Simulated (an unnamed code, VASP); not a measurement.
# Cross-check of BN (hBN, 1 layer) between VASP and the unnamed code

One calculation is typed for both programs; each brings its own data sets and cutoff. How far apart do they land? The structure shown is the end of the unnamed-code relaxation below.

Method: plane waves, with VASP 6.6.1 beside it; single point at PBE, in the unnamed code.

## Step 1: Starting point

The cell holds 2 atoms: 1 N and 1 B. Cell: a = 2.512 Å, b = 2.512 Å, c = 16.000 Å, α = 90.0°, β = 90.0°, γ = 120.0°. Vacuum lies along c.

## Step 2: unnamed code: relaxation, PBE

The unnamed code runs on its default PAW (the set named soft_2) files.

This run makes the geometry at which the two programs are then compared.

File input.yaml:

```yaml
crystal:
  lattice:
    - [2.512, 0.0, 0.0]
    - [-1.256, 2.1754558143, 0.0]
    - [0.0, 0.0, 16.0]
  atoms:
    - { symbol: "N", position: [0.6666666667, 0.3333333333, 0.5] }
    - { symbol: B, position: [0.3333333333, 0.6666666667, 0.5] }
kpoints:
  mp_grid: { grid: [12, 12, 1] }
hamiltonian:
  xc: pbe
scf:
  occupations: { method: fermi_dirac, width: 0.05 }
  convergence: { dr2_threshold: 1.0e-08 }
efield:
  axis: 3
  dipole_correction: true
  ramp_position: 0.97
  ramp_width: 0.04
relax:
  f_tol: 0.01
  cell: { fix: [c, alpha, beta] }
output:
  write_potential: true
  write_density: true
  volumetric_format: npy
```

Launch:

```bash
$ dft run input.yaml --threads 2 --pin off --max-ram 4096MiB --backend cpu --events-out ev --progress --plain --runs-dir out
```

Numbers of over 12 decimals in the logs are rounded to 6 here.

What it wrote:

```text
Warning: relax.cell: scf.convergence.dr2_threshold = 1e-8 eV is looser than the 2e-10 eV advised for a relaxation that steers and ends on the stress (1e-10 eV for each atom of the cell: 2). What an SCF threshold leaves in a stress goes as its square root, and in the free energy as the threshold itself, and one threshold admits the most on a small cell: [figures from the program's tests cut] Set scf.convergence.dr2_threshold to 2e-10 eV or tighter. The threshold is an SCF's pass mark: one that does not reach it within its budget of iterations ends unconverged, or closes short of it on a stop that the run arms, and scf.convergence.dr2_threshold's page says what that costs each kind of run
Engine: dft, aarch64-unknown-linux-gnu
Pseudopotentials: kind: paw
Pseudopotential: N, paw, valence charge 5, recommended cutoff 420 eV (normal), N.paw
Pseudopotential: B, paw, valence charge 3, recommended cutoff 420 eV (normal), B.paw
Functional definition: PBE
  parameter kappa = 0.804
  parameter beta = 0.066725
  exchange = pbe_x(kappa = kappa, mu = beta*pi^2/3)
  correlation = pbe_c(beta = beta)
Crystal: 2 atoms, lattice volume = 87.436 Å³
Basis set: ecut = 420 eV, 1727 PW (Γ), exchange–correlation on 36×36×216 points (8 copies of the dense FFT grid, shifted against one another)
Bands: 8, of which v1, the nominal top of the filled ones, is band 4 counted from 1 (3 counted from 0)
Symmetry: 6 space group operations
k-points: 19 of 144 (time reversal used)
Non-local potential: N, projectors of the file, l = 0: 2, l = 1: 2, l = 2: 1
Non-local potential: B, projectors of the file, l = 0: 2, l = 1: 2, l = 2: 1
PAW form: soft (Blöchl's): semilocal exchange-correlation on the pseudo side does not see the compensation charge
PAW one-centre angular grid: N, 110 points (default); XC on 64 Gauss nodes
PAW one-centre angular grid: B, 110 points (default); XC on 64 Gauss nodes
Initial density: superposition of atomic densities (neutral atoms: chi_scale 0, normalization atom), corrected by the library's trained network
Initial wavefunctions: pseudopotential atomic-orbital guess
Functional: x = pbe(κ = 0.804, μ = 0.219515), c = pbe(β = 0.066725)
SCF iter   1: F=—  HF=-542.426005 eV  |F-HF|=—  |Δ(HF+E_count)|=         —  Δρ=2.03e-3  dr2=1.57e-3  ethr=1.77e-3  p=-0.000 e·Å  D=-9.53e-4 V/Å  ΔV_dip=0.02 eV  dr2_dipole=4.24e-7  V_vac-E_F(+/−)=3.31/3.29 eV  ⟨swp⟩=5.7  Hψ=1200  notcnv=0
efield: sawtooth ramp at fractional position 0.9700 (set: `efield.ramp_position`, or a place that a band, a saddle search or an elastic batch's reference lends), width 0.0400; the density the first Hamiltonian is built on has a dipole p = -0.000 e·Å; the dipole correction subtracts the counter field D = -9.53e-4 V/Å, which shifts the + side's vacuum level by +0.02 eV against the − side's; the planar-averaged density in the ramp window peaks in size at 9.8e-5 e/Å³
preconditioner: auto → none  [insulator: Δε(μ)=4.562 eV  Ē_g=15.872 eV  σ=0.050 eV  W_gap=1.00  n_scr=8 (ndim 8)  ℏωp=11.2 eV  f_vac=0.747  D(μ)=0.00/eV (n_scr^D=0)  ε∞_Penn≈1.5]
SCF iter   2: F=—  HF=-542.427197 eV  |F-HF|=—  |Δ(HF+E_count)|=   1.19e-3  Δρ=9.38e-4  dr2=3.50e-4  ethr=1.97e-5  p=-0.000 e·Å  D=-2.91e-4 V/Å  ΔV_dip=0.00 eV  dr2_dipole=2.23e-9  V_vac-E_F(+/−)=3.42/3.41 eV  ⟨swp⟩=2.5  Hψ=431  notcnv=0
SCF iter   3: F=—  HF=-542.427412 eV  |F-HF|=—  |Δ(HF+E_count)|=   2.15e-4  Δρ=4.15e-4  dr2=7.30e-5  ethr=4.37e-6  p=-0.000 e·Å  D=-2.40e-4 V/Å  ΔV_dip=0.00 eV  dr2_dipole=4.62e-8  V_vac-E_F(+/−)=3.46/3.46 eV  ⟨swp⟩=2.2  Hψ=270  notcnv=0
SCF iter   4: F=—  HF=-542.427438 eV  |F-HF|=—  |Δ(HF+E_count)|=   2.62e-5  Δρ=3.48e-5  dr2=8.37e-7  ethr=9.12e-7  p=0.000 e·Å  D=3.85e-5 V/Å  ΔV_dip=-0.00 eV  dr2_dipole=3.15e-9  V_vac-E_F(+/−)=3.50/3.50 eV  ⟨swp⟩=2.7  Hψ=284  notcnv=0
SCF iter   5: F=—  HF=-542.427439 eV  |F-HF|=—  |Δ(HF+E_count)|=   6.90e-7  Δρ=1.11e-5  dr2=1.69e-7  ethr=1.05e-8  p=-0.000 e·Å  D=-9.08e-5 V/Å  ΔV_dip=0.00 eV  dr2_dipole=1.82e-8  V_vac-E_F(+/−)=3.50/3.50 eV  ⟨swp⟩=2.1  Hψ=228  notcnv=0
SCF iter   6: F=—  HF=-542.427439 eV  |F-HF|=—  |Δ(HF+E_count)|=   1.69e-7  Δρ=3.90e-6  dr2=3.71e-8  ethr=2.12e-9  p=0.000 e·Å  D=4.91e-5 V/Å  ΔV_dip=-0.00 eV  dr2_dipole=5.41e-9  V_vac-E_F(+/−)=3.50/3.50 eV  ⟨swp⟩=2.2  Hψ=212  notcnv=0
SCF iter   7: F=-542.427439 eV  HF=-542.427439 eV  |F-HF|=1.77e-8  |Δ(HF+E_count)|=   8.42e-8  Δρ=1.36e-6  dr2=1.01e-9  ethr=1.25e-10  p=0.000 e·Å  D=1.52e-6 V/Å  ΔV_dip=-0.00 eV  dr2_dipole=1.41e-12  V_vac-E_F(+/−)=3.50/3.50 eV  ⟨swp⟩=9.1  Hψ=762  notcnv=0
SCF 1 converged in 7 iterations: F = -542.427439 eV  dr2 = 1.01e-9
  greatest PAW one-centre occupation: 0.796 electrons in one spin orbital (limit 2), on the N atom at site 0 (counted from 0), in its partial waves of l = 0
relax step   1: F+E_penalty+E_count = -542.42743917 eV  Δ(F+E_penalty+E_count) = +0.000e0 eV  max|allowed force component| = 4.219e-6 eV/Å  Δτ_max = 0.0000 Å  P = +0.001 GPa  Ω = 87.436 Å³  fix = [c, alpha, beta]  reactions: c -0.006 GPa  (7 SCF iters, accepted)
Initial density: handed on by an earlier stage of this run
Initial wavefunctions: pseudopotential atomic-orbital guess (no wavefunctions were taken with the density)
iter 1 solved again at ethr=1.20e-7 eV; its pass at ethr=3.10e-3 eV (dr2=9.57e-6 eV) is discarded
SCF iter   1: F=—  HF=-542.427462 eV  |F-HF|=—  |Δ(HF+E_count)|=         —  Δρ=1.43e-6  dr2=1.04e-9  ethr=1.20e-7  p=0.000 e·Å  D=1.52e-6 V/Å  ΔV_dip=-0.00 eV  dr2_dipole=1.23e-12  V_vac-E_F(+/−)=3.50/3.50 eV  ⟨swp⟩=3.2  Hψ=1706  notcnv=0
efield: sawtooth ramp at fractional position 0.9700 (set: `efield.ramp_position`, or a place that a band, a saddle search or an elastic batch's reference lends), width 0.0400; the density the first Hamiltonian is built on has a dipole p = 0.000 e·Å; the dipole correction subtracts the counter field D = 1.52e-6 V/Å, which shifts the + side's vacuum level by -0.00 eV against the − side's; the planar-averaged density in the ramp window peaks in size at 3.1e-7 e/Å³
eigensolver tolerance schedule: the retry pair's looser diagonalisation over-reported the residual by 9161.59 of it (diagonalisation noise at 0.55 of the residual, at the tolerance the schedule requests for it); recorded, not acted on — ethr = c·dr2/N_el stays at c = 1.0e-1
preconditioner: auto → none  [insulator: Δε(μ)=4.665 eV  Ē_g=15.960 eV  σ=0.050 eV  W_gap=1.00  n_scr=8 (ndim 8)  ℏωp=11.2 eV  f_vac=0.751  D(μ)=0.00/eV (n_scr^D=0)  ε∞_Penn≈1.5]
iter 2 met the thresholds in force, and the SCF goes on: an eigenvalue changes by 6.97 meV, over its tolerance of 3.16 meV (output.eigenvalues, Limitations)
SCF iter   2: F=-542.427439 eV  HF=-542.427439 eV  |F-HF|=2.85e-9  |Δ(HF+E_count)|=   2.29e-5  Δρ=8.85e-7  dr2=3.30e-10  ethr=1.31e-11  p=0.000 e·Å  D=3.89e-7 V/Å  ΔV_dip=-0.00 eV  dr2_dipole=3.81e-13  V_vac-E_F(+/−)=3.50/3.50 eV  ⟨swp⟩=12.4  Hψ=1207  notcnv=0
SCF iter   3: F=-542.427439 eV  HF=-542.427439 eV  |F-HF|=5.49e-10  |Δ(HF+E_count)|=   2.39e-9  Δρ=3.50e-7  dr2=6.49e-11  ethr=4.13e-12  p=0.000 e·Å  D=1.06e-6 V/Å  ΔV_dip=-0.00 eV  dr2_dipole=1.25e-13  V_vac-E_F(+/−)=3.50/3.50 eV  ⟨swp⟩=5.9  Hψ=918  notcnv=0
SCF 2 converged in 3 iterations: F = -542.427439 eV  dr2 = 6.49e-11
relax step   2: F+E_penalty+E_count = -542.42743917 eV  Δ(F+E_penalty+E_count) = -2.495e-10 eV  max|allowed force component| = 1.327e-6 eV/Å  Δτ_max = 0.0000 Å  P = +0.001 GPa  Ω = 87.436 Å³  fix = [c, alpha, beta]  reactions: c -0.006 GPa  stress off target by 4.51e-3 GPa on what of the cell is left free  SCF on the basis re-selected at this cell (its energy is not comparable with the rows above)  (3 SCF iters)
basis re-selected at this cell: Δ(F+E_penalty+E_count) = -2.495e-10 eV, ΔP = +0.000 GPa vs the last step (what re-selecting the basis moved, of the pressure what is left beyond the Pulay correction that the steps carried, after the strain that the cell walked since its last selection, with what the two solves' SCF thresholds leave and, on support functions, any second-order correction that the steps lacked; it is no  [...]
WARN: The output density's exchange-correlation potential varies sharply where the density is thin. Do not read a vacuum level from v_tot or v_xc, or from such a field of the output density. On a cell that repeats whose density bears no net charge and no dipole along the vacuum's axis use v_es (v_loc + v_h of the components); under efield.dipole_correction with no amplitude use v_es + v_field, which holds any externa [...]
SCF converged after 3 iterations
an eigenvalue changed by more than its tolerance at an iteration that met the thresholds in force, so the SCF went on 1 time: the last check found none over its tolerance
Free energy (F): -542.427439 eV
Harris-Foulkes:  -542.427439 eV  (|F-HF|=5.49e-10)
Internal energy: -542.427439 eV  (E = F + TS)
E sigma→0 (E₀):  -542.427439 eV
Fermi energy:    -1.314336 eV
Dipole field:    D = 0.000000 V/Å  (p = 0.000000 e·Å, saw-weighted, corrected)
Work function:   Φ+ = 3.5002 eV   Φ− = 3.5002 eV
Levels:          The Fermi level and band energies are counted from a zero that moves with the ramp; work functions are not
--- Per-component energies (eV) ---
  E_band       = -85.980632
  E_kinetic    = 182.758415
  E_local      = -2517.898885  (includes V_loc(G=0)·N_el)
  E_nonlocal   = 57.707342
  E_hartree    = 1164.164075
  E_xc         = -91.995207
  E_vxc        = -114.101071  (∫ρ·V_xc dr)
  E_paw        = -206.757293  (= ΣΔE_a)
  E_vpaw       = -22.774484  (= ΣTr[D̂ρ^β])
  E_aug_tail   = 0.000100  (compensation charges beyond the density's cutoff)
  E_efield     = 0.000000  (sawtooth field / dipole correction)
  E_vefield    = -0.000000  (∫n·V_field dr)
  E_ewald      = 869.594014
  E_smearing   = -0.000000  (= −TS)
  E_closure    = 0.000000  (closes the sum)
  Σ components = -542.427439   (vs F -542.427439, Δ=0.00e0)
--- Forces (eV/Å), atoms counted from 1 ---
  atom   1  N      0.00000000     0.00000000     0.00000229
  atom   2  B     -0.00000000    -0.00000000    -0.00000037
  max |Σ_I F_I| component: 1.92e-6 eV/Å
--- Stress (GPa, compression-positive) ---
        0.004505       0.000000      -0.000000
        0.000000       0.004505       0.000000
       -0.000000       0.000000      -0.006115
  P = ⅓ Tr σ = 0.0010 GPa (0.010 kbar)
--- Band table (eV; the first three rows and the last of 19) ---
  k-point 0: bands = ["-21.2467", "-8.8349", "-4.9857", "-4.9857", "1.0522", "2.0224", "2.4946", "4.0582"]
  k-point 1: bands = ["-21.1141", "-8.6566", "-5.5428", "-5.2413", "1.2812", "2.2314", "2.7170", "4.2578"]
  k-point 2: bands = ["-20.7238", "-8.1301", "-6.9474", "-5.8649", "1.9412", "2.8459", "3.3777", "4.8205"]
  k-point 18: bands = ["-17.6187", "-11.4940", "-10.7891", "-3.6344", "1.0310", "8.7173", "9.6451", "10.9395"]
--- Relaxed structure (1 steps of the walk, 1 accepted, 1 SCFs on fresh bases) ---
  F+E_penalty+E_count = -542.42743917 eV   max|allowed force component| = 1.327e-6 eV/Å   (the final SCF, on the basis selected at the relaxed cell)
  cell:  # Å, volume = 87.4359 Å³
    - [2.512000, 0.0, 0.0]
    - [-1.256000, 2.175456, 0.0]
    - [0.0, 0.0, 16.0]
  atoms:
    - { symbol: N, position: [0.666667, 0.333333, 0.5] }
    - { symbol: B, position: [0.333333, 0.666667, 0.5] }
```

Wall time 2.5 s (2 threads of Arm Neoverse V1, shared host); peak memory 0.31 GiB.

## Step 3: VASP: single point, PBE

The same cell, functional, mesh and smearing now go to VASP, with its own data sets and cutoff.

Lines of VASP's logs that name or quote its potential files are left out.

File INCAR:

```
SYSTEM = BN
PREC = Accurate
ENCUT = 600
EDIFF = 1E-06
NELM = 120
ISMEAR = -1
SIGMA = 0.05
LREAL = .FALSE.
ALGO = Normal
GGA = PE
NBANDS = 10
LORBIT = 11
LWAVE = .FALSE.
LCHARG = .FALSE.
ISIF = 2
LDIPOL = .TRUE.
IDIPOL = 3
DIPOL = 0.5 0.5 0.5
LVHAR = .TRUE.
LASPH = .TRUE.
GGA_COMPAT = .FALSE.
EFERMI = MIDGAP
NELMDL = -8
```

File POSCAR:

```
BN
1.0
    2.5120000000      0.0000000000      0.0000000000
   -1.2560000000      2.1754558143      0.0000000000
    0.0000000000      0.0000000000     16.0000000000
N B
1 1
Direct
    0.6666666667      0.3333333333      0.5000000000
    0.3333333333      0.6666666667      0.5000000000
```

File KPOINTS:

```
Automatic mesh
0
Gamma
12 12 1
0 0 0
```

Potentials, in the order of the species: N and B (PBE family, release 64).

Launch:

```bash
$ mpirun -np 1 vasp_std
```

What it wrote:

```text
[banner, memory and clock lines left out]
running    1 mpi-ranks, on    1 nodes
 distrk:  each k-point on    1 cores,    1 groups
 distr:  one band on    1 cores,    1 groups

 POSCAR found type information on POSCAR N B
 POSCAR found :  2 types and       2 ions
 LDA part: xc-table for (Slater+PW92), standard interpolation
 POSCAR, INCAR and KPOINTS ok, starting setup
 FFT: planning ... GRIDC
 FFT: planning ... GRID_SOFT
 FFT: planning ... GRID
 WAVECAR not read
 entering main loop
       N       E                     dE             d eps       ncg     rms          rms(c)
DAV:   1     0.625605791055E+02    0.62561E+02   -0.35036E+03   380   0.652E+02
DAV:   2    -0.130411012966E+02   -0.75602E+02   -0.66752E+02   494   0.141E+02
DAV:   3    -0.194474138170E+02   -0.64063E+01   -0.63928E+01   534   0.551E+01
DAV:   4    -0.195112489917E+02   -0.63835E-01   -0.63822E-01   604   0.581E+00
DAV:   5    -0.195113403273E+02   -0.91336E-04   -0.91327E-04   538   0.213E-01
DAV:   6    -0.195113411271E+02   -0.79978E-06   -0.79975E-06   606   0.135E-02
DAV:   7    -0.195113411288E+02   -0.17606E-08   -0.17350E-08   542   0.601E-04
DAV:   8    -0.195113411288E+02    0.31605E-10   -0.30272E-11   572   0.278E-05    0.795E+00
DAV:   9    -0.178833981936E+02    0.16279E+01   -0.59732E+00   562   0.148E+01    0.361E+00
DAV:  10    -0.176991286713E+02    0.18427E+00   -0.27454E-01   570   0.348E+00    0.222E+00
DAV:  11    -0.176096163887E+02    0.89512E-01   -0.22027E-01   550   0.279E+00    0.336E-01
DAV:  12    -0.176072549772E+02    0.23614E-02   -0.91010E-03   504   0.598E-01    0.171E-01
DAV:  13    -0.176033220346E+02    0.39329E-02   -0.18931E-03   538   0.302E-01    0.597E-02
DAV:  14    -0.176026186001E+02    0.70343E-03   -0.24825E-03   504   0.243E-01    0.524E-02
DAV:  15    -0.176023003737E+02    0.31823E-03   -0.35647E-04   438   0.968E-02    0.231E-02
DAV:  16    -0.176031829704E+02   -0.88260E-03   -0.14499E-04   412   0.543E-02    0.871E-03
DAV:  17    -0.176036903760E+02   -0.50741E-03   -0.14607E-04   474   0.474E-02    0.876E-03
DAV:  18    -0.176038075153E+02   -0.11714E-03   -0.26579E-05   466   0.231E-02    0.312E-03
DAV:  19    -0.176038666233E+02   -0.59108E-04   -0.38624E-06   438   0.111E-02    0.320E-03
DAV:  20    -0.176038769260E+02   -0.10303E-04   -0.13484E-06   490   0.688E-03    0.931E-04
DAV:  21    -0.176038816856E+02   -0.47597E-05   -0.16654E-07   450   0.207E-03    0.316E-04
DAV:  22    -0.176038820446E+02   -0.35900E-06   -0.85238E-09   522   0.469E-04
   1 F= -.17603882E+02 E0= -.17603882E+02  d E =-.580336E-21
```

Hardware: 1 MPI rank of Intel Xeon Platinum 8488C (Sapphire Rapids), shared host.

Parts of OUTCAR (step 3):

```text
ion  position               nearest neighbor table
   1  0.667  0.333  0.500-   2 1.45   2 1.45   2 1.45
   2  0.333  0.667  0.500-   1 1.45   1 1.45   1 1.45

  LATTYP: Found a hexagonal cell.
 ALAT       =     2.5120000000
 C/A-ratio  =     6.3694267516

 Subroutine GETGRP returns: Found 12 space group operations
 (whereof 12 operations were pure point group operations)

The static configuration has the point symmetry D_3h.

 Found     19 irreducible k-points:

   k-points           NKPTS =     19   k-points in BZ     NKDIM =     19   number of bands    NBANDS=     10

   dimension x,y,z NGX =    20 NGY =   20 NGZ =  128
   dimension x,y,z NGXF=    40 NGYF=   40 NGZF=  256

   ENCUT  =  600.0 eV  44.10 Ry    6.64 a.u.   5.02  5.02 31.96*2*pi/ulx,y,z

   NELECT =       8.0000    total number of electrons

 k-points in reciprocal lattice and weights: Automatic mesh
   0.00000000  0.00000000  0.00000000       0.007
   0.08333333 -0.00000000  0.00000000       0.042
   0.16666667 -0.00000000  0.00000000       0.042
   0.25000000  0.00000000  0.00000000       0.042
   0.33333333 -0.00000000  0.00000000       0.042
   0.41666667  0.00000000  0.00000000       0.042
   0.50000000  0.00000000  0.00000000       0.021
   0.08333333  0.08333333  0.00000000       0.042
   0.16666667  0.08333333  0.00000000       0.083
[...]
0.33333333  0.25000000  0.00000000       0.083
   0.33333333  0.33333333  0.00000000       0.014

 dipolmoment           0.000000      0.000000      0.000000 electrons x Angstroem

 average (electrostatic) potential at core
       1 -71.3556       2 -35.4481

 E-fermi :  -1.8109

 k-point     1 :       0.0000    0.0000    0.0000
  band No.  band energies     occupation
      1     -21.7574      2.00000
      2      -9.3431      2.00000
      3      -5.4943      2.00000
      4      -5.4943      2.00000
      5       0.5447      0.00000
      6       1.5224      0.00000
      7       1.9908      0.00000
      8       3.5829      0.00000
      9       4.1076      0.00000
    ...

 k-point     2 :       0.0833   -0.0000    0.0000
  band No.  band energies     occupation
      1     -21.6248      2.00000
      2      -9.1649      2.00000
      3      -6.0518      2.00000
      4      -5.7503      2.00000
      5       0.7736      0.00000
      6       1.7312      0.00000
      7       2.2131      0.00000
      8       3.7824      0.00000
      9       4.3342      0.00000
    ...

 k-point     3 :       0.1667   -0.0000    0.0000
  band No.  band energies     occupation
      1     -21.2342      2.00000
      2      -8.6387      2.00000
      3      -7.4560      2.00000
      4      -6.3735      2.00000
      5       1.4335      0.00000
      6       2.3450      0.00000
      7       2.8738      0.00000
      8       4.3440      0.00000
      9       4.9751      0.00000
    ...

  Total       -0.0010859     -0.0010859     -0.0310863      0.0000000      0.0000000      0.0000000
  in kB       -0.0198975     -0.0198975     -0.5696251      0.0000000      0.0000000      0.0000000
  external PRESSURE =      -0.2031400 kB  Pullay stress =       0.0000000 kB

  energy-cutoff  :      600.00
  volume of cell :       87.44
      direct lattice vectors                 reciprocal lattice vectors
     2.512000000  0.000000000  0.000000000     0.398089172  0.229836891  0.000000000
    -1.256000000  2.175455814  0.000000000     0.000000000  0.459673781  0.000000000
     0.000000000  0.000000000 16.000000000     0.000000000  0.000000000  0.062500000

 POSITION                                       TOTAL-FORCE (eV/Angst)
 -----------------------------------------------------------------------------------
      1.25600      0.72515      8.00000        -0.000000      0.000000      0.000000
     -0.00000      1.45030      8.00000         0.000000      0.000000      0.000000
 -----------------------------------------------------------------------------------
    total drift:                               -0.000000      0.000000      0.000000

  FREE ENERGIE OF THE ION-ELECTRON SYSTEM (eV)
  ---------------------------------------------------
  free  energy   TOTEN  =       -17.6038820446 eV

  energy  without entropy=      -17.6038820446  energy(sigma->0) =      -17.60388204

 vacuum level on the upper side and lower side of the slab         1.676         1.676

 total charge
# of ion       s       p       d       tot
------------------------------------------
    1        1.221   2.778   0.000   3.999
    2        0.740   1.415   0.000   2.155
--------------------------------------------------
tot          1.961   4.193   0.000   6.154

[... 3 further parts left out ...]
```

The gap is read on the k-mesh alone, so it is an upper bound where the band edges lie off the mesh.

## Step 4: Side by side

Known differences besides the PAW data sets themselves: the cutoff is 420 eV in the unnamed code and 600 eV in VASP; the unnamed code's pressure holds a Pulay correction, VASP's none. Total energies have different zeros and are not compared.

Compared:

```csv
quantity,unnamed code,VASP,difference
pressure (GPa),0.00,-0.02,+0.02
gap on the k mesh (eV),4.665,4.663,+0.003
```

## Step 5: Results

| Item | Value |
| --- | --- |
| difference in gap on the k mesh (single point, PBE) | 0.0028 eV |

**Reading.** The difference in gap on the k mesh is 0.0028 eV (single point, PBE), within the 0.08 eV picked in this series as the mark of a large difference. Differences of this kind measure data sets and numerical settings, not the functional's error against experiment.

[Lines on the potential files, build, host, timing and source positions are cut from VASP's logs without a mark.]

[Logs are printed without paths, hosts, clocks, repeated set-up lines and the standing remarks that a program may print on its own settings, such as how far it seeks lower states.]

[Hosts, paths, dates, database ids (printed as entryN), source tags and the programs' standing remarks are cut or masked in the printed files.]
